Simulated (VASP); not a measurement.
A convergence study with VASP on CrAs (space group P6_3/mmc): one setting is varied, all else stays as given below, so the limit is that of these other settings.

```
CrAs
1.0
    3.60838     0.00000     0.00000
   -1.80419     3.12495     0.00000
    0.00000     0.00000     5.93228
Cr As
2 2
Direct
  0.00000   0.00000   0.00000
  0.00000   0.00000   0.50000
  0.33333   0.66667   0.25000
  0.66667   0.33333   0.75000
```

All values below come from PBEsol GGA, VASP's PBE PAW potentials (set 64) (plane waves; VASP). The tightest run used: 550 eV cut-off, 19×19×10 Γ-centred mesh, first-order Methfessel-Paxton smearing of 0.10 eV, potentials Cr_pv As.

All runs started from ferromagnetic order (parallel Cr moments); other spin orders were not tried.

### Question
The settings run are 1×1×1 mesh; 2×2×1 mesh; 3×3×2 mesh; 4×4×2 mesh; 5×5×3 mesh; 6×6×3 mesh; 7×7×4 mesh; 8×8×4 mesh; 9×9×5 mesh; 10×10×5 mesh; 11×11×6 mesh; 12×12×7 mesh; 13×13×7 mesh; 14×14×8 mesh; 15×15×8 mesh; 16×16×9 mesh; 17×17×9 mesh; 18×18×10 mesh; 19×19×10 mesh. From which on does the stress (every component) stay within 0.5 GPa of the tightest run?

### Answer
From 10×10×5 mesh on: it is off by 0.38 there and by no more than 0.5 in any finer run, while 9×9×5 mesh is off by 0.71.
| setting | E (eV/atom) | pressure (GPa) | moment (μB/cell) | irreducible k-points | difference judged (GPa) |
|---|---|---|---|---|---|
| 1×1×1 mesh | -4.7164 | 0.01 | 3.645 | 1 | 23.11 |
| 2×2×1 mesh | -7.6903 | -9.35 | 5.500 | 2 | 11.50 |
| 3×3×2 mesh | -7.7436 | -6.02 | 5.556 | 6 | 1.72 |
| 4×4×2 mesh | -7.7829 | -6.39 | 5.564 | 8 | 2.56 |
| 5×5×3 mesh | -7.7823 | -7.11 | 5.395 | 10 | 0.81 |
| 6×6×3 mesh | -7.7739 | -7.43 | 5.320 | 14 | 0.66 |
| 7×7×4 mesh | -7.7720 | -6.68 | 5.436 | 24 | 1.61 |
| 8×8×4 mesh | -7.7721 | -6.99 | 5.375 | 30 | 0.89 |
| 9×9×5 mesh | -7.7721 | -8.20 | 5.134 | 36 | 0.71 |
| 10×10×5 mesh | -7.7740 | -8.03 | 5.160 | 42 | 0.38 |
| 11×11×6 mesh | -7.7748 | -7.91 | 5.193 | 64 | 0.31 |
| 12×12×7 mesh | -7.7739 | -7.65 | 5.245 | 76 | 0.17 |
| 13×13×7 mesh | -7.7735 | -7.66 | 5.246 | 84 | 0.14 |
| 14×14×8 mesh | -7.7735 | -7.62 | 5.256 | 120 | 0.25 |
| 15×15×8 mesh | -7.7733 | -7.77 | 5.221 | 135 | 0.07 |
| 16×16×9 mesh | -7.7732 | -7.74 | 5.229 | 150 | 0.05 |
| 17×17×9 mesh | -7.7733 | -7.73 | 5.230 | 165 | 0.05 |
| 18×18×10 mesh | -7.7737 | -7.82 | 5.213 | 222 | 0.12 |
| 19×19×10 mesh | -7.7736 | -7.73 | 5.231 | 240 | 0.00 |

The structure comes from a computed database's CrAs entry (P6_3/mmc); how it stands against other phases isn't given here. The cell was not relaxed at this level.
